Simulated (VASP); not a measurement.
# GaNH₄O: constrained RPA: how the levels kept from screening move one pair's Coulomb integrals

GaNH₄O, molecule in box, 7 atoms in the cell. PBE, constrained RPA for the effective Coulomb interaction; PAW potentials N_GW, Ga_d_GW, O_GW, H_GW (PBE set).

Room added around the molecule (Å): 8; Target states: HOMO and LUMO; Empty bands asked for: 348; Cutoff of the response function (eV): 80.

## Input

INCAR.step1:
```
SYSTEM = GaH4NO
  ENCUT = 420
  PREC = Accurate
  ISMEAR = -1
  SIGMA = 0.02
  LASPH = .True.
  EDIFF = 1E-7
  GGA = PE
  ALGO = Normal
  NELM = 150
  LWAVE = .True.
  LCHARG = .False.
```

INCAR.step2, as INCAR.step1 but for:
```
- NELM = 150
+ NELM = 40
+ NELMIN = 12
+ NBANDS = 362
+ LOPTICS = .True.
```

INCAR.step3:
```
SYSTEM = GaH4NO
  ENCUT = 420
  PREC = Accurate
  ISMEAR = -1
  SIGMA = 0.02
  LASPH = .True.
  GGA = PE
  ALGO = CRPA
  NBANDS = 364
  ENCUTGW = 80
  PRECFOCK = Fast
  LOCALIZED_BASIS = BLOCH
  LWAVE = .False.
  LCHARG = .False.
  NTARGET_STATES = 14 15
```

INCAR.step4, as INCAR.step3 but for:
```
+ NCRPA_BANDS = 14 15
```

INCAR.step5 to INCAR.step6 change the same tag again: NCRPA_BANDS = 13 14 15 16, 12 13 14 15 16 17.

KPOINTS:
```
k-points
0
Gamma
  1 1 1
```

POSCAR:
```
GaH4NO
1.0
   11.9600000000      0.0000000000      0.0000000000
    0.0000000000      8.4500000000      0.0000000000
    0.0000000000      0.0000000000     11.4700000000
N Ga O H
1 1 1 4
Direct
    0.4092349500      0.5134556200      0.4360854400
    0.5393269200      0.5017159800      0.5167654700
    0.6657232400      0.4781538500      0.4352484800
    0.4027132100      0.5077278100      0.3488143000
    0.3342767600      0.5267218900      0.4745161300
    0.5472282600      0.5108520700      0.6511857000
    0.6555225800      0.4732781100      0.3524150000
```

Commands (each step's output is kept before the next begins):
```
cat potpaw_PBE.64/N_GW/POTCAR potpaw_PBE.64/Ga_d_GW/POTCAR potpaw_PBE.64/O_GW/POTCAR potpaw_PBE.64/H_GW/POTCAR > POTCAR
cp INCAR.step1 INCAR
mpirun -np 4 vasp_std > vasp.out
cp INCAR.step2 INCAR
mpirun -np 4 vasp_std > vasp.out
cp INCAR.step3 INCAR
mpirun -np 4 vasp_std > vasp.out
rm WFULL*.tmp
cp INCAR.step4 INCAR
mpirun -np 4 vasp_std > vasp.out
rm WFULL*.tmp
cp INCAR.step5 INCAR
mpirun -np 4 vasp_std > vasp.out
rm WFULL*.tmp
cp INCAR.step6 INCAR
mpirun -np 4 vasp_std > vasp.out
```

## Result

- Smallest screened Coulomb mean in the table (eV): 5.91
- Largest (eV): 6.11

The same integrals with different levels kept from screening:

| Transitions left out of the screening | Number of target states | Screened Coulomb mean (eV) | Screened exchange between states (eV) | Bare exchange between states (eV) |
|---|---|---|---|---|
| nothing | 2 | 5.91 | 0.12 | 0.15 |
| HOMO and LUMO (bands 14 to 15) | 2 | 5.92 | 0.12 | 0.15 |
| HOMO-1 to LUMO+1 (bands 13 to 16) | 2 | 6.08 | 0.12 | 0.15 |
| HOMO-2 to LUMO+2 (bands 12 to 17) | 2 | 6.11 | 0.12 | 0.15 |

Target levels:

| Band | Energy (eV) | Occupation |
|---|---|---|
| 14 | -5.73 | 1.00 |
| 15 | -0.98 | 0.00 |

VASP 6.6.1 took 181 s on 4 cores (AMD EPYC 7R13 (Zen 3)), a shared host.
